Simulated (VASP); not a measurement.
A VASP calculation is set up with these files.

### INCAR
```
SYSTEM = AlN
PREC = Accurate
ENCUT = 300
EDIFF = 1E-6
NELM = 100
ALGO = Normal
LREAL = .FALSE.
LASPH = .TRUE.
ISMEAR = 0
SIGMA = 0.05
GGA = PE
LWAVE = .FALSE.
LCHARG = .FALSE.
ISIF = 3
IBRION = 2
NSW = 40
EDIFFG = -0.01
```

### POSCAR
```
AlN
1
    1.5550000000    -2.6933390000     0.0000000000
    1.5550000000     2.6933390000     0.0000000000
    0.0000000000     0.0000000000     4.9800000000
Al N
2 2
Direct
  0.6666670000   0.3333330000   0.5000000000
  0.3333330000   0.6666670000   0.0000000000
  0.6666670000   0.3333330000   0.8820000000
  0.3333330000   0.6666670000   0.3820000000
```

File KPOINTS:
```
Automatic mesh
0
Gamma
7 7 4
0 0 0
```

POTCAR, in this order: Al N (PBE.64 set). Program: vasp_std.

Output

File standard output:
```
...
DAV:   3    -0.294833294171E+02    0.24252E-01   -0.16437E-01   676   0.335E+00    0.723E-01
DAV:   4    -0.294792573586E+02    0.40721E-02   -0.40917E-03   632   0.543E-01    0.445E-01
DAV:   5    -0.294775174679E+02    0.17399E-02   -0.95763E-04   620   0.274E-01    0.134E-01
DAV:   6    -0.294774948767E+02    0.22591E-04   -0.16215E-04   668   0.964E-02    0.288E-02
DAV:   7    -0.294774959253E+02   -0.10486E-05   -0.33154E-06   612   0.168E-02    0.164E-02
DAV:   8    -0.294774951356E+02    0.78976E-06   -0.10663E-06   296   0.822E-03
   2 F= -.29477495E+02 E0= -.29477495E+02  d E =0.244738E+00
 trial-energy change:    0.244738  1 .order    0.268466   -0.678561    1.215493
 bond charge predicted
       N       E                     dE             d eps       ncg     rms          rms(c)
DAV:   1    -0.302310941091E+02   -0.75360E+00   -0.81295E+00   636   0.268E+01    0.409E+00
DAV:   2    -0.298641863374E+02    0.36691E+00   -0.12422E+00   640   0.876E+00    0.950E-01
DAV:   3    -0.298586631406E+02    0.55232E-02   -0.53220E-02   676   0.181E+00    0.429E-01
DAV:   4    -0.298567718844E+02    0.18913E-02   -0.17408E-03   648   0.345E-01    0.231E-01
DAV:   5    -0.298561232884E+02    0.64860E-03   -0.36388E-04   640   0.163E-01    0.724E-02
DAV:   6    -0.298561126691E+02    0.10619E-04   -0.43676E-05   664   0.493E-02    0.122E-02
DAV:   7    -0.298561127384E+02   -0.69350E-07   -0.84254E-07   364   0.857E-03
   3 F= -.29856113E+02 E0= -.29856113E+02  d E =-.133880E+00
 ZBRENT: interpolating
 bond charge predicted
       N       E                     dE             d eps       ncg     rms          rms(c)
DAV:   1    -0.298563138813E+02   -0.20121E-03   -0.20487E-03   652   0.429E-01    0.627E-02
DAV:   2    -0.298562276041E+02    0.86277E-04   -0.29072E-04   664   0.133E-01    0.145E-02
DAV:   3    -0.298562267324E+02    0.87168E-06   -0.12441E-05   652   0.283E-02    0.705E-03
DAV:   4    -0.298562265589E+02    0.17355E-06   -0.32595E-07   300   0.492E-03
   4 F= -.29856227E+02 E0= -.29856227E+02  d E =-.133994E+00
 ZBRENT: interpolating
 bond charge predicted
       N       E                     dE             d eps       ncg     rms          rms(c)
DAV:   1    -0.298562438380E+02   -0.17106E-04   -0.12367E-03   644   0.335E-01    0.497E-02
DAV:   2    -0.298561902475E+02    0.53591E-04   -0.18024E-04   660   0.105E-01    0.115E-02
DAV:   3    -0.298561897252E+02    0.52227E-06   -0.77444E-06   656   0.223E-02
   5 F= -.29856190E+02 E0= -.29856190E+02  d E =-.133957E+00
 ZBRENT: accuracy reached
 bond charge predicted
       N       E                     dE             d eps       ncg     rms          rms(c)
DAV:   1    -0.298570020368E+02   -0.81179E-03   -0.30241E-02   592   0.164E+00    0.129E-01
DAV:   2    -0.298566157611E+02    0.38628E-03   -0.68771E-04   696   0.223E-01    0.570E-02
DAV:   3    -0.298565362621E+02    0.79499E-04   -0.13945E-04   672   0.951E-02    0.196E-02
DAV:   4    -0.298565242829E+02    0.11979E-04   -0.25784E-05   700   0.416E-02    0.588E-03
DAV:   5    -0.298565234705E+02    0.81235E-06   -0.37284E-06   568   0.152E-02
   6 F= -.29856523E+02 E0= -.29856523E+02  d E =-.333745E-03
 trial-energy change:   -0.000334  1 .order   -0.000336   -0.000823    0.000150
 bond charge predicted
       N       E                     dE             d eps       ncg     rms          rms(c)
DAV:   1    -0.298565454080E+02   -0.21125E-04   -0.71685E-04   592   0.252E-01    0.205E-02
DAV:   2    -0.298565364669E+02    0.89410E-05   -0.17200E-05   692   0.350E-02    0.906E-03
DAV:   3    -0.298565347392E+02    0.17277E-05   -0.31687E-06   556   0.145E-02    0.312E-03
DAV:   4    -0.298565344479E+02    0.29130E-06   -0.49942E-07   288   0.625E-03
   7 F= -.29856534E+02 E0= -.29856534E+02  d E =-.344723E-03
 bond charge predicted
       N       E                     dE             d eps       ncg     rms          rms(c)
DAV:   1    -0.298568758300E+02   -0.34109E-03   -0.40398E-02   576   0.186E+00    0.727E-02
DAV:   2    -0.298568041558E+02    0.71674E-04   -0.56110E-04   700   0.203E-01    0.332E-02
DAV:   3    -0.298567765134E+02    0.27642E-04   -0.42142E-05   644   0.543E-02    0.123E-02
DAV:   4    -0.298567725908E+02    0.39226E-05   -0.75785E-06   696   0.228E-02    0.388E-03
DAV:   5    -0.298567725743E+02    0.16480E-07   -0.58590E-07   288   0.695E-03
   8 F= -.29856773E+02 E0= -.29856773E+02  d E =-.238126E-03
 trial-energy change:   -0.000238  1 .order   -0.000232   -0.000448   -0.000016
 reached required accuracy - stopping structural energy minimisation
```

OUTCAR:
```
------------------------ aborting loop because EDIFF is reached ----------------------------------------
  FORCE on cell =-STRESS in cart. coord.  units (eV):
  Direction    XX          YY          ZZ          XY          YZ          ZX
  --------------------------------------------------------------------------------------
  Total       -0.0007053     -0.0007053      0.0037699      0.0000000      0.0000000      0.0000000
  in kB       -0.0288066     -0.0288066      0.1539796      0.0000000      0.0000000      0.0000000
  external PRESSURE =       0.0321221 kB  Pullay stress =       0.0000000 kB
  volume of cell :       39.23
      direct lattice vectors                 reciprocal lattice vectors
     1.525660489 -2.642521476 -0.000000000     0.327726911 -0.189213221  0.000000000
     1.525660489  2.642521476  0.000000000     0.327726911  0.189213221  0.000000000
     0.000000000  0.000000000  4.864837693     0.000000000 -0.000000000  0.205556704
  FREE ENERGIE OF THE ION-ELECTRON SYSTEM (eV)
  ---------------------------------------------------
  free  energy   TOTEN  =       -29.8567725743 eV

  energy  without entropy=      -29.8567725743  energy(sigma->0) =      -29.85677257

 reached required accuracy - stopping structural energy minimisation
```
(Selected blocks of OUTCAR.)

**Question.** Read the log: what went wrong, and how is it fixed?

**Answer.** The cause: ENCUT is too low for a cell relaxation, so Pulay stress biases the volume. The run ends without an error. Against the sound run, the energy per atom (σ→0) decreases by 0.019 eV/atom; the volume decreases by 7.8 %. To mend it, set ENCUT = 520.

The mended run (PBE GGA, plane waves, VASP's PBE PAW potentials (set 64)) converges, and its OSZICAR ends with
```
   5 F= -.29779734E+02 E0= -.29779734E+02  d E =-.387446E-04
```

The compound is AlN in the wurtzite structure.
